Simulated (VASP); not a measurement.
Computed with PBE GGA, VASP's PBE PAW potentials (set 64) (plane waves; VASP 6.6.1).

A VASP calculation is set up with these files.

### INCAR
```
# general
SYSTEM =PbS
PREC   =Accurate
ENCUT  =480
LREAL  =F
LASPH  =T

# electronic loop
EDIFF  =1E-7
NELM   =100
ALGO   =Normal
LMAXMIX=4

# smearing
ISMEAR =0
SIGMA  =0.05

# functional
GGA    =PE

# ions
IBRION =2
NSW    =40
ISIF   =3
EDIFFG =-0.01
PSTRESS=10

# output
LWAVE  =F
LCHARG =F
```

### POSCAR
```
PbS
1.0
  0.0000000000   2.9850799209   2.9850799209
  2.9850799209   0.0000000000   2.9850799209
  2.9850799209   2.9850799209   0.0000000000
Pb S
1 1
Direct
  0.0000000000   0.0000000000   0.0000000000
  0.5000000000   0.5000000000   0.5000000000
```

### KPOINTS
```
Automatic mesh
0
Gamma
8 8 8
0 0 0
```

POTCAR, in this order: Pb_d S (PBE.64 set). Program: vasp_std.

Output

**OUTCAR**
```
 ion  position               nearest neighbor table
   1  0.000  0.000  0.000-   2 2.99   2 2.99   2 2.99   2 2.99   2 2.99   2 2.99
   2  0.500  0.500  0.500-   1 2.99   1 2.99   1 2.99   1 2.99   1 2.99   1 2.99
  LATTYP: Found a face centered cubic cell.
 ALAT       =     5.9701598418
 Subroutine PRICEL returns:
 Original cell was already a primitive cell.
 Subroutine GETGRP returns: Found 48 space group operations
The static configuration has the point symmetry O_h .
The dynamic configuration has the point symmetry O_h .
 Subroutine INISYM returns: Found 48 space group operations
 Subroutine IBZKPT returns following result:
 Found     29 irreducible k-points:

 Following reciprocal coordinates:
            Coordinates               Weight
  0.000000  0.000000  0.000000      1.000000
  0.125000  0.000000  0.000000      8.000000
  0.250000  0.000000  0.000000      8.000000
  0.375000  0.000000  0.000000      8.000000
  0.500000  0.000000  0.000000      4.000000
  0.125000  0.125000  0.000000      6.000000
  0.250000  0.125000  0.000000     24.000000
  0.375000  0.125000  0.000000     24.000000
  0.500000  0.125000  0.000000     24.000000
 -0.375000  0.125000  0.000000     24.000000
 -0.250000  0.125000  0.000000     24.000000
 -0.125000  0.125000  0.000000     12.000000
  0.250000  0.250000  0.000000      6.000000
  0.375000  0.250000  0.000000     24.000000
  0.500000  0.250000  0.000000     24.000000
 -0.375000  0.250000  0.000000     24.000000
 -0.250000  0.250000  0.000000     12.000000
  0.375000  0.375000  0.000000      6.000000
  0.500000  0.375000  0.000000     24.000000
 -0.375000  0.375000  0.000000     12.000000
  0.500000  0.500000  0.000000      3.000000
  0.375000  0.250000  0.125000     24.000000
  0.500000  0.250000  0.125000     48.000000
 -0.375000  0.250000  0.125000     24.000000
  0.500000  0.375000  0.125000     24.000000
 -0.375000  0.375000  0.125000     48.000000
 -0.250000  0.375000  0.125000     24.000000
 -0.375000  0.500000  0.125000     12.000000
 -0.250000  0.500000  0.250000      6.000000
   k-points           NKPTS =     29   k-points in BZ     NKDIM =     29   number of bands    NBANDS=     14
   number of dos      NEDOS =    301   number of ions     NIONS =      2
   total plane-waves  NPLWV =  27000
   dimension x,y,z NGX =    30 NGY =   30 NGZ =   30
   dimension x,y,z NGXF=    60 NGYF=   60 NGZF=   60
   ions per type =               1   1
   PREC   = accura    normal or accurate (medium, high low for compatibility)
   ISTART =      0    job   : 0-new  1-cont  2-samecut
   ICHARG =      2    charge: 1-file 2-atom 10-const
   ISPIN  =      1    spin polarized calculation?
   LNONCOLLINEAR =      F non collinear calculations
   LSORBIT =      F    spin-orbit coupling
   INIWAV =      1    electr: 0-lowe 1-rand  2-diag
   ENCUT  =  480.0 eV  35.28 Ry    5.94 a.u.   7.54  7.54  7.54*2*pi/ulx,y,z
   NELM   =    100;   NELMIN=  2; NELMDL= -5     # of ELM steps
   EDIFF  = 0.1E-06   stopping-criterion for ELM
   LREAL  =      F    real-space projection
   NLSPLINE    = F    spline interpolate recip. space projectors
   LMAXMIX     =    4 max onsite mixed and CHGCAR
   VOSKOWN=      0    Vosko Wilk Nusair interpolation
   EDIFFG = -.1E-01   stopping-criterion for IOM
   NSW    =     40    number of steps for IOM
   NBLOCK =      1;   KBLOCK =     40    inner block; outer block
   IBRION =      2    ionic relax: 0-MD 1-quasi-New 2-CG
   NFREE  =      1    steps in history (QN), initial steepest desc. (CG)
   ISIF   =      3    stress and relaxation
   ISYM   =      2    0-nonsym 1-usesym 2-fastsym
   TEIN   =    0.0    initial temperature
   TEBEG  =    0.0;   TEEND  =   0.0 temperature during run
   SMASS  =  -3.00    Nose mass-parameter (am)
...
```

**OSZICAR**
```
       N       E                     dE             d eps       ncg     rms          rms(c)
DAV:   1     0.155679338210E+03    0.15568E+03   -0.93689E+03   812   0.139E+03
DAV:   2     0.398039822335E+01   -0.15170E+03   -0.14733E+03   848   0.348E+02
DAV:   3    -0.895009676303E+01   -0.12930E+02   -0.12868E+02  1082   0.107E+02
DAV:   4    -0.925443617210E+01   -0.30434E+00   -0.30421E+00   888   0.194E+01
DAV:   5    -0.926630913325E+01   -0.11873E-01   -0.11873E-01  1198   0.373E+00    0.449E+00
DAV:   6    -0.876185439082E+01    0.50445E+00   -0.15657E+00  1202   0.973E+00    0.319E+00
DAV:   7    -0.876301643155E+01   -0.11620E-02   -0.15019E-01   864   0.220E+00    0.184E+00
DAV:   8    -0.876672245972E+01   -0.37060E-02   -0.16105E-02   896   0.162E+00    0.269E-01
DAV:   9    -0.876633768856E+01    0.38477E-03   -0.33402E-03  1252   0.585E-01    0.908E-02
DAV:  10    -0.876653103834E+01   -0.19335E-03   -0.36508E-04   848   0.127E-01    0.527E-02
DAV:  11    -0.876653789454E+01   -0.68562E-05   -0.72006E-05  1006   0.106E-01    0.157E-02
DAV:  12    -0.876653891845E+01   -0.10239E-05   -0.42934E-06  1034   0.213E-02    0.240E-03
DAV:  13    -0.876653899062E+01   -0.72167E-07   -0.14734E-07   742   0.558E-03
   1 F= -.84345014E+01 E0= -.84345014E+01  d E =-.843450E+01
```

File OUTCAR:
```
------------------------ aborting loop because EDIFF is reached ----------------------------------------
  FORCE on cell =-STRESS in cart. coord.  units (eV):
  Direction    XX          YY          ZZ          XY          YZ          ZX
  --------------------------------------------------------------------------------------
  Total        0.3354674      0.3354674      0.3354674     -0.0000000      0.0000000      0.0000000
  in kB       10.1032933     10.1032933     10.1032933     -0.0000000      0.0000000      0.0000000
  external PRESSURE =       0.1032933 kB  Pullay stress =      10.0000000 kB
  volume of cell :       53.20
      direct lattice vectors                 reciprocal lattice vectors
     0.000000000  2.985079921  2.985079921    -0.167499703  0.167499703  0.167499703
     2.985079921  0.000000000  2.985079921     0.167499703 -0.167499703  0.167499703
     2.985079921  2.985079921  0.000000000     0.167499703  0.167499703 -0.167499703
  FREE ENERGIE OF THE ION-ELECTRON SYSTEM (eV)
  ---------------------------------------------------
  free  energy   TOTEN  =        -8.7665389906 eV

  energy  without entropy=       -8.7665389906  energy(sigma->0) =       -8.76653899
  enthalpy is  TOTEN    =        -8.4345013625 eV   P V=        0.3320376281

 reached required accuracy - stopping structural energy minimisation
```
(Selected blocks of OUTCAR.)

The compound is PbS in the rock salt structure. It was relaxed first under an external pressure of 1 GPa.
